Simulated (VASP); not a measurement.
CuCl (space group F-43m): the band gap from VASP (plane waves, PAW) at several levels of theory. Gaps are without spin-orbit coupling. Each level names its cell: its own relaxed one, PBE's, or the starting one. A gap is the smallest over the k-mesh and a band path; hybrids may have named points in place of the path, and GW has the mesh alone.

```tsv
level	band gap (eV)
r2SCAN (own cell)	0.96
HSE06 (starting cell)	2.34
```

The cell of the r2SCAN (own cell) run:

```yaml
crystal:
  lattice:
    - [0.00000, 2.67382, 2.67382]
    - [2.67382, 0.00000, 2.67382]
    - [2.67382, 2.67382, 0.00000]
  atoms:
    - { symbol: Cu, position: [0.00000, 0.00000, 0.00000] }
    - { symbol: Cl, position: [0.25000, 0.25000, 0.25000] }
```

Only levels that ran to the end are used. Left out are those held back, those with too coarse a band path, GW runs whose mesh misses a band edge, hybrids' fits of cells that aren't cubic and levels without matching references; a question may draw on a part of the rest.

The structure comes from a measured CuCl entry (F-43m) of the Crystallography Open Database, whose conditions weren't checked.
